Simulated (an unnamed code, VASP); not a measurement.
## ReS2: VASP beside the unnamed code

One calculation is typed for both programs; each brings its own data sets. How far apart do they land? The cell is taken from a series of runs on this material, whose earlier steps may have relaxed, scaled, displaced or heated it; both programs get it as it stands.

Main program and level: unnamed code; plane waves, with VASP 6.6.1 beside it; PBEsol.

### 1. Set-up

The cell holds 6 atoms: 2 Re and 4 S. Cell: a = 2.993 Å, b = 5.624 Å, c = 30.000 Å, α = 90.0°, β = 90.0°, γ = 90.0°. It derives from ReS2. Vacuum lies along c.

### 2. The unnamed code: zone-centre phonons, PBEsol

The unnamed code runs on its PAW soft_1 files.

Second derivatives magnify differences that forces hide, and they need a tight electronic threshold.

Input file input.yaml:

```yaml
crystal:
  lattice:
    - [2.9929558351, 0.0, 0.0]
    - [0.0, 5.6237949286, 0.0]
    - [0.0, 0.0, 30.0]
  atoms:
    - { symbol: Re, position: [1.0, 0.3003725232, 0.3333333333] }
    - { symbol: Re, position: [0.5, 0.8803432957, 0.3333333333] }
    - { symbol: S, position: [0.5, 0.1707047957, 0.3902741027] }
    - { symbol: S, position: [0.0, 0.6556039615, 0.3800325948] }
    - { symbol: S, position: [0.5, 0.1707047957, 0.276392564] }
    - { symbol: S, position: [0.0, 0.6556039615, 0.2866340719] }
  periodic: [true, true, false]
kpoints:
  mp_grid: { grid: [12, 6, 1] }
hamiltonian:
  xc: pbesol
  pseudopotentials: { kind: paw, paw: { folder: soft_1 }, xc_functional: pbe }
scf:
  occupations: { method: methfessel_paxton, width: 0.2 }
output:
  eigenvalues: true
phonons:
  method: dfpt
```

Run with:

```console
> dft run input.yaml --threads 4 --pin off --max-ram 16384MiB --backend cpu --events-out ev --progress --plain --runs-dir out
```

Numbers of over 12 decimals in the logs are rounded to 6 here.

What it wrote:

```text
zone centre: on kpoints.mp_grid the ground state, and the responses unless they are solved on pairs of k-points, stand on 28 of the mesh's 72 k-points, reduced under 2 symmetry operations, with k and −k counted as one. Each operation leaves every solved displacement unchanged or reverses it
Engine: dft, aarch64-unknown-linux-gnu
Pseudopotentials: kind: paw
Pseudopotential: Re, paw, valence charge 15, recommended cutoff 420 eV (normal), soft_1/Re.paw
Pseudopotential: S, paw, valence charge 6, recommended cutoff 420 eV (normal), soft_1/S.paw
Functional definition: PBEsol
  exchange = pbesol_x
  correlation = pbesol_c
Crystal: 6 atoms, lattice volume = 504.953 Å³
Basis set: ecut = 420 eV, 9801 PW (Γ), exchange–correlation on 48×80×432 points (8 copies of the dense FFT grid, shifted against one another)
Bands: 33, of which v1, the nominal top of the filled ones, is band 27 counted from 1 (26 counted from 0)
Symmetry: 4 space group operations
k-points: 28 of 72 (irreducible under 2 space group operations, time reversal used)
Non-local potential: Re, projectors of the file, l = 0: 3, l = 1: 2, l = 2: 2, l = 3: 1
Non-local potential: S, projectors of the file, l = 0: 2, l = 1: 2, l = 2: 1
PAW form: soft (Blöchl's): semilocal exchange-correlation on the pseudo side does not see the compensation charge
PAW frozen core: Re, regenerated for the run's functional, and the local potential with it (the file was generated under x = pbe(κ = 0.804, μ = 0.219515), c = pbe(β = 0.066725))
PAW frozen core: S, regenerated for the run's functional, and the local potential with it (the file was generated under x = pbe(κ = 0.804, μ = 0.219515), c = pbe(β = 0.066725))
PAW one-centre angular grid: Re, 590 points (default); XC on 64 Gauss nodes
PAW one-centre angular grid: S, 110 points (default); XC on 64 Gauss nodes
Initial density: superposition of atomic densities (neutral atoms: chi_scale 0, normalization atom)
Initial wavefunctions: pseudopotential atomic-orbital guess
Functional: x = pbesol(κ = 0.804, μ = 0.123457), c = pbesol(β = 0.046)
SCF iter   1: F=—  HF=-25019.555324 eV  |F-HF|=—  |Δ(HF+E_count)|=         —  Δρ=2.03e-2  dr2=2.18e0  ethr=3.10e-3  ⟨swp⟩=16.9  Hψ=8018  notcnv=0
preconditioner: auto → LDOS  [insulator: Δε(μ)=0.141 eV  Ē_g=8.245 eV  σ=0.200 eV  W_gap=0.54  n_scr=46 (ndim 8)  ℏωp=10.2 eV  f_vac=0.761  D(μ)=1.45/eV (n_scr^D=6)  ε∞_Penn≈2.5  β→1.0]
SCF iter   2: F=—  HF=-25019.501835 eV  |F-HF|=—  |Δ(HF+E_count)|=   5.35e-2  S|Δr|=    0.00e0  Δρ=1.31e-2  dr2=2.02e0  ethr=3.10e-3  ⟨swp⟩=4.7  Hψ=3200  notcnv=0  defer=17
SCF iter   3: F=—  HF=-25018.900351 eV  |F-HF|=—  |Δ(HF+E_count)|=   6.01e-1  S|Δr|=    0.00e0  Δρ=2.48e-3  dr2=1.04e-1  ethr=3.10e-3  ⟨swp⟩=4.6  Hψ=2725  notcnv=0  defer=17
SCF iter   4: F=—  HF=-25018.888081 eV  |F-HF|=—  |Δ(HF+E_count)|=   1.23e-2  S|Δr|=    0.00e0  Δρ=1.83e-3  dr2=3.89e-2  ethr=1.92e-4  ⟨swp⟩=3.4  Hψ=2291  notcnv=0  defer=13
SCF iter   5: F=—  HF=-25018.881369 eV  |F-HF|=—  |Δ(HF+E_count)|=   6.71e-3  S|Δr|=    0.00e0  Δρ=3.87e-4  dr2=1.47e-3  ethr=7.20e-5  ⟨swp⟩=3.0  Hψ=1620  notcnv=0  defer=13
SCF iter   6: F=—  HF=-25018.881195 eV  |F-HF|=—  |Δ(HF+E_count)|=   1.74e-4  S|Δr|=    0.00e0  Δρ=1.27e-4  dr2=1.25e-4  ethr=2.73e-6  ⟨swp⟩=3.6  Hψ=2289  notcnv=0  defer=13
SCF iter   7: F=—  HF=-25018.881210 eV  |F-HF|=—  |Δ(HF+E_count)|=   1.56e-5  S|Δr|=    0.00e0  Δρ=3.69e-5  dr2=4.34e-6  ethr=2.32e-7  ⟨swp⟩=3.5  Hψ=2131  notcnv=0  defer=13
SCF iter   8: F=—  HF=-25018.881319 eV  |F-HF|=—  |Δ(HF+E_count)|=   1.08e-4  S|Δr|=    0.00e0  Δρ=1.00e-5  dr2=3.80e-7  ethr=8.05e-9  ⟨swp⟩=3.6  Hψ=2351  notcnv=0  defer=13
SCF iter   9: F=—  HF=-25018.881319 eV  |F-HF|=—  |Δ(HF+E_count)|=   6.33e-7  S|Δr|=    0.00e0  Δρ=2.20e-6  dr2=3.63e-8  ethr=7.05e-10  ⟨swp⟩=3.3  Hψ=2038  notcnv=0  defer=13
SCF iter  10: F=—  HF=-25018.881319 eV  |F-HF|=—  |Δ(HF+E_count)|=   4.01e-8  S|Δr|=    0.00e0  Δρ=7.33e-7  dr2=5.20e-9  ethr=6.72e-11  ⟨swp⟩=3.9  Hψ=2187  notcnv=0  defer=13
SCF iter  11: F=—  HF=-25018.881319 eV  |F-HF|=—  |Δ(HF+E_count)|=   3.70e-9  S|Δr|=    0.00e0  Δρ=2.71e-7  dr2=5.14e-10  ethr=9.63e-12  ⟨swp⟩=3.4  Hψ=2106  notcnv=0  defer=13
SCF iter  12: F=—  HF=-25018.881319 eV  |F-HF|=—  |Δ(HF+E_count)|=   2.17e-9  S|Δr|=    0.00e0  Δρ=7.45e-8  dr2=2.17e-11  ethr=1.00e-12  ⟨swp⟩=3.4  Hψ=2151  notcnv=0  defer=13
SCF iter  13: F=-25018.881319 eV  HF=-25018.881319 eV  |F-HF|=1.46e-11  |Δ(HF+E_count)|=  7.71e-10  S|Δr|=    0.00e0  Δρ=2.26e-8  dr2=7.94e-12  ethr=1.00e-12  ⟨swp⟩=19.6  Hψ=8021  notcnv=0
SCF 1 converged in 13 iterations: F = -25018.881319 eV  dr2 = 7.94e-12
  greatest PAW one-centre occupation: 0.999 electrons in one spin orbital (limit 2), on the Re atom at site 0 (counted from 0), in its partial waves of l = 0
DFPT response loops at Γ: preconditioner auto → none (partly filled bands, converged f_vac=0.766); β = 0.50; Broyden in place of MSR1
SCF converged after 13 iterations
Stability not checked: this state was not tested for a lower state beside it, because cold or Methfessel-Paxton smearing, or corrected tetrahedra, fill the levels in a way that the test cannot read (fill_not_monotonic; see scf.lower_state_search)
Free energy (F): -25018.881319 eV
Harris-Foulkes:  -25018.881319 eV  (|F-HF|=1.46e-11)
Internal energy: -25018.883062 eV  (E = F + TS)
E sigma→0 (E₀):  -25018.881755 eV
Entropy (-TS):   0.001743 eV (0.290 meV/atom)
Fermi energy:    -4.594777 eV
--- Per-component energies (eV) ---
  E_band       = -1339.535999
  E_kinetic    = 1471.429241
  E_local      = -99493.435142  (includes V_loc(G=0)·N_el)
  E_nonlocal   = 305.077449
  E_hartree    = 48816.774157
  E_xc         = -1060.537361
  E_vxc        = -910.463504  (∫ρ·V_xc dr)
  E_paw        = -19521.192841  (= ΣΔE_a)
  E_vpaw       = -345.692075  (= ΣTr[D̂ρ^β])
  E_aug_tail   = 0.000101  (compensation charges beyond the density's cutoff)
  E_ewald      = 44462.286883
  E_core_change = 0.714451  (= ΣΔE_core)
  E_smearing   = 0.001743  (= −TS)
  E_closure    = 0.000000  (closes the sum)
  Σ components = -25018.881319   (vs F -25018.881319, Δ=0.00e0)
--- Band table (eV; the first three rows and the last of 28) ---
  k-point 0: bands = [... 23 lower, -7.0751, -6.8216, -6.4345, -4.8978, -3.8388, -3.4088, -3.1811, -3.1736, ... 2 higher]
  k-point 1: bands = [... 23 lower, -7.1023, -6.9251, -6.5821, -5.0861, -4.0283, -3.4854, -3.1439, -3.0128, ... 2 higher]
  k-point 2: bands = [... 23 lower, -7.1635, -7.0564, -6.9598, -5.5594, -4.2661, -3.4843, -3.1533, -2.6434, ... 2 higher]
  k-point 27: bands = [... 23 lower, -7.2062, -7.0590, -6.8401, -3.9760, -3.9329, -3.4258, -3.1618, -2.9167, ... 2 higher]
--- Phonons (Γ-DFPT): 12 representative perturbations + reference, on 28 of 72 k-points (Σ response iterations 57) ---
  k mesh reduced under 2 symmetry operations, with k and −k counted as one. Each operation leaves every solved displacement unchanged or reverses it
  ASR residual: 6.681e-5 → 0.000e0 eV/Å²; symmetrization residual: 8.559e-6 eV/Å²
  ASR residual per site (eV/Å²): 5.48e-5 6.68e-5 1.26e-5 3.84e-5 1.26e-5 3.84e-5
  Γ frequencies (cm⁻¹): 0.00 0.00 0.00 143.31 152.51 190.14 254.83 262.93 278.21 290.86 301.22 305.12 314.30 342.89 343.81 376.99 386.00 399.58
  non-analytic LO–TO correction: not included (Born effective charges unavailable; polar crystals: no LO–TO splitting at Γ)
```

Wall time 3.7 min (4 threads of Arm Neoverse V1, shared host); peak memory 2 GiB.

### 3. VASP: zone-centre phonons, PBEsol

The same cell, functional, mesh and smearing now go to VASP, with its own data sets.

Lines of VASP's logs that name or quote its potential files are left out.

Input file INCAR:

```
SYSTEM = ReS2
PREC = Accurate
ENCUT = 600
EDIFF = 1E-08
NELM = 120
ISMEAR = 1
SIGMA = 0.2
LREAL = .FALSE.
ALGO = Normal
GGA = PS
NBANDS = 25
LASPH = .TRUE.
LORBIT = 11
LWAVE = .FALSE.
LCHARG = .FALSE.
ISIF = 2
IBRION = 8
GGA_COMPAT = .FALSE.
NELMDL = -8
KPAR = 2
```

Input file POSCAR:

```
ReS2
1.0
    2.9929558351      0.0000000000      0.0000000000
    0.0000000000      5.6237949286      0.0000000000
    0.0000000000      0.0000000000     30.0000000000
Re S
2 4
Direct
    0.0000000000      0.3003725232      0.3333333333
    0.5000000000      0.8803432957      0.3333333333
    0.5000000000      0.1707047957      0.3902741026
    0.0000000000      0.6556039615      0.3800325947
    0.5000000000      0.1707047957      0.2763925639
    0.0000000000      0.6556039615      0.2866340718
```

Input file KPOINTS:

```
Automatic mesh
0
Gamma
12 6 1
0 0 0
```

Potentials, in the order of the species: Re and S (PBE family, release 64).

Run with:

```console
> mpirun -np 2 vasp_std
```

What it wrote:

```text
[banner, memory and clock lines left out]
running    2 mpi-ranks, on    1 nodes
 distrk:  each k-point on    1 cores,    2 groups
 distr:  one band on    1 cores,    1 groups

 POSCAR found type information on POSCAR ReS
 POSCAR found :  2 types and       6 ions
|                                                                             |
|               ----> ADVICE to this user running VASP <----                  |
|                                                                             |
|     You enforced a specific xc type in the INCAR file but a different       |
|     [... a line on the potential file left out ...]
|     I HOPE YOU KNOW WHAT YOU ARE DOING!                                     |
|                                                                             |

 LDA part: xc-table for (Slater+PW92), standard interpolation
 POSCAR, INCAR and KPOINTS ok, starting setup
 FFT: planning ... GRIDC
 FFT: planning ... GRID_SOFT
 FFT: planning ... GRID
 WAVECAR not read
 entering main loop
       N       E                     dE             d eps       ncg     rms          rms(c)
DAV:   1     0.322439651955E+03    0.32244E+03   -0.13310E+04  2105   0.125E+03
DAV:   2     0.513020583280E+01   -0.31731E+03   -0.30105E+03  2764   0.471E+02
DAV:   3    -0.467393581587E+02   -0.51870E+02   -0.51004E+02  2636   0.134E+02
DAV:   4    -0.490725830184E+02   -0.23332E+01   -0.22939E+01  2544   0.462E+01
DAV:   5    -0.491831019869E+02   -0.11052E+00   -0.10727E+00  2576   0.783E+00
DAV:   6    -0.491933916673E+02   -0.10290E-01   -0.10156E-01  2584   0.161E+00
DAV:   7    -0.491945352311E+02   -0.11436E-02   -0.11161E-02  2512   0.371E-01
DAV:   8    -0.491946774019E+02   -0.14217E-03   -0.14073E-03  2584   0.104E-01    0.537E+01
DAV:   9    -0.474015311226E+02    0.17931E+01   -0.12674E+01  2768   0.703E+01    0.191E+01
DAV:  10    -0.473521653385E+02    0.49366E-01   -0.10207E+01  2783   0.546E+01    0.157E+01
DAV:  11    -0.467405909483E+02    0.61157E+00   -0.21418E+00  2760   0.288E+01    0.253E+00
DAV:  12    -0.467177484757E+02    0.22842E-01   -0.29424E-01  2752   0.900E+00    0.860E-01
DAV:  13    -0.467168202917E+02    0.92818E-03   -0.22076E-02  2480   0.169E+00    0.416E-01
DAV:  14    -0.467150900918E+02    0.17302E-02   -0.79749E-03  2640   0.173E+00    0.278E-01
[...]
DAV:  29    -0.467150166548E+02   -0.13916E-05   -0.16761E-08  1280   0.140E-03    0.507E-04
DAV:  30    -0.467150172380E+02   -0.58320E-06   -0.87885E-09  1312   0.166E-03    0.234E-04
DAV:  31    -0.467150176476E+02   -0.40960E-06   -0.60498E-09  1208   0.109E-03    0.269E-04
DAV:  32    -0.467150177516E+02   -0.10400E-06    0.11458E-09  1080   0.125E-03    0.189E-04
DAV:  33    -0.467150178290E+02   -0.77472E-07    0.23059E-09   976   0.828E-04    0.126E-04
DAV:  34    -0.467150178472E+02   -0.18132E-07    0.27718E-09   944   0.920E-04    0.139E-04
DAV:  35    -0.467150178645E+02   -0.17344E-07    0.29948E-09   928   0.655E-04    0.772E-05
DAV:  36    -0.467150178690E+02   -0.45284E-08    0.31956E-09   952   0.744E-04
   1 F= -.46715018E+02 E0= -.46715600E+02  d E =0.174500E-02
 Linear response reoptimize wavefunctions to high precision
DAV:   1    -0.467150178727E+02   -0.36089E-08    0.30850E-09  1048   0.537E-04
DAV:   2    -0.467150178726E+02    0.61846E-10    0.34818E-09   992   0.575E-04
DAV:   3    -0.467150178727E+02   -0.14370E-09    0.35332E-09   920   0.426E-04
 Linear response DOF=          12
 Linear response progress:
  Degree of freedom:   1/ 12
       N       E                     dE             d eps       ncg     rms          rms(c)
[...]
RMM:  13    -0.116484788215E+00   -0.39014E-06    0.43221E-08  3445   0.584E-04    0.851E-05
RMM:  14    -0.116485232324E+00   -0.44411E-06   -0.39672E-08  3003   0.426E-04    0.467E-05
RMM:  15    -0.116485169076E+00    0.63249E-07   -0.70974E-08  3221   0.333E-04    0.267E-05
RMM:  16    -0.116485138543E+00    0.30533E-07   -0.10942E-07  3226   0.371E-04    0.126E-05
RMM:  17    -0.116485043464E+00    0.95079E-07   -0.19411E-07  3398   0.353E-04    0.130E-05
RMM:  18    -0.116485073660E+00   -0.30196E-07   -0.28687E-07  3425   0.361E-04    0.819E-06
RMM:  19    -0.116485080786E+00   -0.71255E-08   -0.15105E-07  3577   0.358E-04    0.392E-06
RMM:  20    -0.116485106441E+00   -0.25655E-07   -0.14070E-07  3550   0.363E-04    0.408E-06
RMM:  21    -0.116485095870E+00    0.10571E-07   -0.74683E-08  3562   0.360E-04    0.247E-06
RMM:  22    -0.116485091571E+00    0.42991E-08   -0.71070E-08  3724   0.362E-04    0.154E-06
 first order change of Fermi-energy  -0.24719E+00
 force on displaced ion       3 direction 2 :   0.000  -9.058  -1.363
 Linear response progress:
  Degree of freedom:   9/ 12
       N       E                     dE             d eps       ncg     rms          rms(c)
RMM:   1    -0.126127583461E+00   -0.12613E+00    0.76538E-02  1622   0.118E+01
RMM:   2    -0.132013910899E+00   -0.58863E-02   -0.41763E-02  2894   0.220E+00    0.469E-01
RMM:   3    -0.133465822520E+00   -0.14519E-02   -0.16924E-02  2910   0.744E-01    0.362E-01
RMM:   4    -0.133839254526E+00   -0.37343E-03   -0.72328E-04  2281   0.329E-01    0.184E-01
RMM:   5    -0.134285257088E+00   -0.44600E-03   -0.54252E-04  2279   0.295E-01    0.836E-02
RMM:   6    -0.134178648764E+00    0.10661E-03   -0.78099E-05  2443   0.144E-01    0.148E-02
[...]
RMM:  24    -0.134174876343E+00   -0.35591E-07    0.17684E-07  3582   0.479E-04    0.604E-06
RMM:  25    -0.134174866037E+00    0.10306E-07    0.68413E-08  3795   0.473E-04    0.428E-06
RMM:  26    -0.134174884223E+00   -0.18186E-07    0.13670E-07  3789   0.474E-04    0.305E-06
RMM:  27    -0.134174875904E+00    0.83195E-08    0.46531E-08  3821   0.474E-04    0.322E-06
 first order change of Fermi-energy  -0.44098E+00
 force on displaced ion       3 direction 3 :   0.000  -1.372 -15.826
 Linear response progress:
  Degree of freedom:  10/ 12
       N       E                     dE             d eps       ncg     rms          rms(c)
RMM:   1    -0.918033486440E-01   -0.91803E-01   -0.24781E-02  2952   0.450E+00
RMM:   2    -0.876459978583E-01    0.41574E-02   -0.14290E-02  3234   0.141E+00    0.165E-01
RMM:   3    -0.885680108057E-01   -0.92201E-03   -0.73339E-03  4073   0.426E-01    0.881E-02
RMM:   4    -0.888248914700E-01   -0.25688E-03   -0.32751E-04  3631   0.133E-01    0.421E-02
RMM:   5    -0.890718540270E-01   -0.24696E-03   -0.12080E-04  3847   0.577E-02    0.871E-03
RMM:   6    -0.890509610104E-01    0.20893E-04   -0.31651E-05  4208   0.217E-02    0.653E-03
RMM:   7    -0.890197395068E-01    0.31222E-04   -0.51774E-06  3812   0.114E-02    0.269E-03
RMM:   8    -0.890165288596E-01    0.32106E-05   -0.10424E-06  3615   0.664E-03    0.111E-03
RMM:   9    -0.890170272459E-01   -0.49839E-06   -0.65293E-07  4635   0.228E-03    0.567E-04
RMM:  10    -0.890194129984E-01   -0.23858E-05   -0.63270E-08  3866   0.103E-03    0.326E-04
RMM:  11    -0.890226205298E-01   -0.32075E-05   -0.92903E-08  4109   0.686E-04    0.697E-05
RMM:  12    -0.890228197218E-01   -0.19919E-06    0.80895E-09  4404   0.418E-04    0.436E-05
RMM:  13    -0.890229010829E-01   -0.81361E-07   -0.12449E-07  4518   0.370E-04    0.303E-05
RMM:  14    -0.890227787089E-01    0.12237E-06   -0.62334E-08  4553   0.357E-04    0.110E-05
RMM:  15    -0.890227873492E-01   -0.86402E-08    0.15812E-08  4755   0.371E-04    0.504E-06
 first order change of Fermi-energy  -0.49557E-03
 force on displaced ion       4 direction 1 :  -8.503   0.006   0.001
 Linear response progress:
  Degree of freedom:  11/ 12
       N       E                     dE             d eps       ncg     rms          rms(c)
RMM:   1    -0.119421979658E+00   -0.11942E+00   -0.28308E-03  1705   0.867E+00
RMM:   2    -0.114431724994E+00    0.49903E-02   -0.28713E-02  2901   0.197E+00    0.365E-01
RMM:   3    -0.115694797148E+00   -0.12631E-02   -0.13884E-02  2784   0.626E-01    0.284E-01
RMM:   4    -0.116004279418E+00   -0.30948E-03   -0.60145E-04  2252   0.274E-01    0.861E-02
RMM:   5    -0.116298538330E+00   -0.29426E-03   -0.21681E-04  2239   0.197E-01    0.861E-02
RMM:   6    -0.116342439563E+00   -0.43901E-04   -0.67562E-05  2232   0.106E-01    0.834E-03
RMM:   7    -0.116320789517E+00    0.21650E-04   -0.79131E-05  3127   0.297E-02    0.888E-03
RMM:   8    -0.116315456923E+00    0.53326E-05   -0.51060E-06  2759   0.121E-02    0.538E-03
RMM:   9    -0.116297138838E+00    0.18318E-04   -0.26276E-06  2756   0.878E-03    0.143E-03
RMM:  10    -0.116298313403E+00   -0.11746E-05   -0.48617E-07  3003   0.374E-03    0.696E-04
RMM:  11    -0.116301382104E+00   -0.30687E-05   -0.10645E-07  2825   0.216E-03    0.451E-04
RMM:  12    -0.116302541936E+00   -0.11598E-05   -0.50943E-08  3376   0.884E-04    0.223E-04
RMM:  13    -0.116302833842E+00   -0.29191E-06    0.15308E-08  2760   0.648E-04    0.101E-04
RMM:  14    -0.116303543281E+00   -0.70944E-06   -0.68134E-08  3117   0.376E-04    0.462E-05
RMM:  15    -0.116303312993E+00    0.23029E-06   -0.80422E-08  3264   0.261E-04    0.318E-05
RMM:  16    -0.116303368907E+00   -0.55914E-07    0.89829E-08  3201   0.261E-04    0.255E-05
RMM:  17    -0.116303249358E+00    0.11955E-06    0.87167E-08  3396   0.233E-04    0.105E-05
RMM:  18    -0.116303228429E+00    0.20930E-07    0.77736E-08  3419   0.247E-04    0.919E-06
RMM:  19    -0.116303214315E+00    0.14113E-07    0.47282E-08  3602   0.238E-04    0.663E-06
RMM:  20    -0.116303234981E+00   -0.20666E-07    0.13498E-07  3555   0.248E-04    0.534E-06
RMM:  21    -0.116303238657E+00   -0.36760E-08    0.35620E-08  3680   0.243E-04    0.241E-06
 first order change of Fermi-energy   0.11417E+00
 force on displaced ion       4 direction 2 :   0.000 -12.951   1.310
 Linear response progress:
  Degree of freedom:  12/ 12
       N       E                     dE             d eps       ncg     rms          rms(c)
RMM:   1    -0.124350294972E+00   -0.12435E+00    0.60561E-02  1635   0.111E+01
RMM:   2    -0.130814387318E+00   -0.64641E-02   -0.43199E-02  3014   0.184E+00    0.335E-01
RMM:   3    -0.131815176987E+00   -0.10008E-02   -0.11310E-02  2881   0.574E-01    0.284E-01
RMM:   4    -0.132035580304E+00   -0.22040E-03   -0.71317E-04  2700   0.191E-01    0.147E-01
RMM:   5    -0.132359558937E+00   -0.32398E-03   -0.22610E-04  2370   0.156E-01    0.604E-02
RMM:   6    -0.132354028144E+00    0.55308E-05   -0.55265E-05  2350   0.894E-02    0.132E-02
RMM:   7    -0.132327787425E+00    0.26241E-04   -0.50262E-05  3244   0.272E-02    0.988E-03
RMM:   8    -0.132305858642E+00    0.21929E-04   -0.45667E-06  2800   0.155E-02    0.416E-03
RMM:   9    -0.132294633937E+00    0.11225E-04   -0.25145E-06  2784   0.990E-03    0.315E-03
RMM:  10    -0.132298113144E+00   -0.34792E-05   -0.74401E-07  2933   0.471E-03    0.112E-03
RMM:  11    -0.132300460390E+00   -0.23472E-05   -0.20578E-07  3340   0.177E-03    0.556E-04
RMM:  12    -0.132302756805E+00   -0.22964E-05   -0.12881E-07  2788   0.127E-03    0.379E-04
RMM:  13    -0.132302708904E+00    0.47901E-07   -0.57739E-08  2961   0.703E-04    0.901E-05
RMM:  14    -0.132302600391E+00    0.10851E-06   -0.76469E-08  3313   0.389E-04    0.559E-05
RMM:  15    -0.132302618775E+00   -0.18384E-07    0.78968E-09  3281   0.289E-04    0.241E-05
RMM:  16    -0.132302712549E+00   -0.93774E-07   -0.81329E-08  3471   0.263E-04    0.125E-05
RMM:  17    -0.132302710220E+00    0.23286E-08   -0.22477E-07  3300   0.287E-04    0.151E-05
RMM:  18    -0.132302746361E+00   -0.36140E-07   -0.48561E-08  3682   0.264E-04    0.777E-06
RMM:  19    -0.132302816600E+00   -0.70239E-07   -0.11068E-07  3392   0.283E-04    0.720E-06
RMM:  20    -0.132302867356E+00   -0.50757E-07   -0.43243E-08  3655   0.276E-04    0.394E-06
RMM:  21    -0.132302869478E+00   -0.21215E-08   -0.29459E-09  3700   0.280E-04    0.395E-06
 first order change of Fermi-energy   0.18799E+00
 force on displaced ion       4 direction 3 :   0.000   1.308 -12.852
 Linear response finished
```

Hardware: 2 MPI ranks of Intel Xeon 6975P-C (Granite Rapids), shared host.

(Continued in part 2 of 2.)

[Lines on the potential files, build, host, timing and source positions are cut from VASP's logs without a mark.]

[Logs are printed without paths, hosts, clocks, repeated set-up lines and the standing remarks that a program may print on its own settings, such as how far it seeks lower states.]

[Hosts, paths, dates, database ids (printed as entryN), source tags and the programs' standing remarks are cut or masked in the printed files.]

[VASP runs that did not converge can be left out without a line of their own.]
